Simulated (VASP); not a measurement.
Output of a VASP run:

### OSZICAR
```
       N       E                     dE             d eps       ncg     rms          rms(c)
DAV:   1    -0.441104365539E+02   -0.44110E+02   -0.24167E-04   552   0.192E-01    0.109E-03
DAV:   2    -0.441104296371E+02    0.69167E-05   -0.49052E-07   472   0.832E-03    0.294E-04
DAV:   3    -0.441104315672E+02   -0.19300E-05   -0.14875E-07   424   0.472E-03    0.181E-04
DAV:   4    -0.441104382795E+02   -0.67124E-05   -0.32904E-07   440   0.771E-03    0.130E-04
DAV:   5    -0.441104410135E+02   -0.27339E-05   -0.23018E-07   440   0.600E-03    0.855E-05
DAV:   6    -0.441104365366E+02    0.44769E-05   -0.15758E-07   424   0.480E-03    0.844E-05
DAV:   7    -0.441104361799E+02    0.35665E-06   -0.93721E-08   392   0.375E-03
   1 F= -.44110436E+02 E0= -.44110436E+02  d E =-.694147E-26
```

**OUTCAR**
```
------------------------ aborting loop because EDIFF is reached ----------------------------------------
  FORCE on cell =-STRESS in cart. coord.  units (eV):
  Direction    XX          YY          ZZ          XY          YZ          ZX
  --------------------------------------------------------------------------------------
  Total       -0.0268196     -0.0268196     -0.0106304     -0.0000000      0.0000000     -0.0000000
  in kB       -0.1839298     -0.1839298     -0.0729036     -0.0000000      0.0000000     -0.0000000
  external PRESSURE =      -0.1469211 kB  Pullay stress =       0.0000000 kB
  volume of cell :      233.62
      direct lattice vectors                 reciprocal lattice vectors
     3.692289995  0.000000000  0.000000000     0.270834631  0.156366446  0.000000000
    -1.846144997  3.197616953  0.000000000     0.000000000  0.312732893  0.000000000
     0.000000000  0.000000000 19.787406957     0.000000000  0.000000000  0.050537193
 POSITION                                       TOTAL-FORCE (eV/Angst)
 -----------------------------------------------------------------------------------
      1.84615      1.06587      8.45899         0.000000     -0.000000     -0.009091
     -0.00000      2.13175     11.32841        -0.000000      0.000000      0.009091
      0.00000      0.00000      9.89370         0.000000      0.000000     -0.000000
 -----------------------------------------------------------------------------------
    total drift:                                0.000000      0.000000      0.000000
  FREE ENERGIE OF THE ION-ELECTRON SYSTEM (eV)
  ---------------------------------------------------
  free  energy   TOTEN  =       -44.1104361799 eV

  energy  without entropy=      -44.1104361799  energy(sigma->0) =      -44.11043618

 total charge

# of ion       s       p       d       tot
------------------------------------------
    1        1.332   2.448   0.000   3.780
    2        1.332   2.448   0.000   3.780
    3        2.165   6.024   1.365   9.554
--------------------------------------------------
tot          4.828  10.921   1.365  17.114
```
(Selected blocks of OUTCAR.)

**POSCAR**
```
ZrS2 monolayer
1
    3.6922899949     0.0000000000    -0.0000000000
   -1.8461449974     3.1976169529     0.0000000000
    0.0000000000     0.0000000000    19.7874069566
S Zr
2 1
Direct
  0.6666670000   0.3333330000   0.4274938153
  0.3333330000   0.6666670000   0.5725061847
  0.0000000000   0.0000000000   0.5000000000
```

**Question.** Reconstruct the remaining input files.

**Answer.** Several could match; the one computed here: the input of the run itself, r2SCAN meta-GGA, plane waves, VASP's PBE PAW potentials (set 64).

**INCAR**
```
SYSTEM = ZrS2 monolayer
PREC = Normal; ENCUT = 400; LREAL = .False.
LASPH = .True.
EDIFF = 1E-6; NELM = 100; NELMIN = 4
ALGO = Normal; LMAXMIX = 4; LMIXTAU = .True.
ISMEAR = 0; SIGMA = 0.05
METAGGA = R2SCAN
LWAVE = .False.; LCHARG = .False.; LORBIT = 11
LVHAR = .True.
```

File KPOINTS:
```
Automatic mesh
0
Gamma
12 12 1
0 0 0
```

POTCAR, in this order: S Zr_sv (PBE.64 set). Program: vasp_std. Read from the step before: WAVECAR.

The cell is a sheet with vacuum, built from ZrS2 (1T layered).
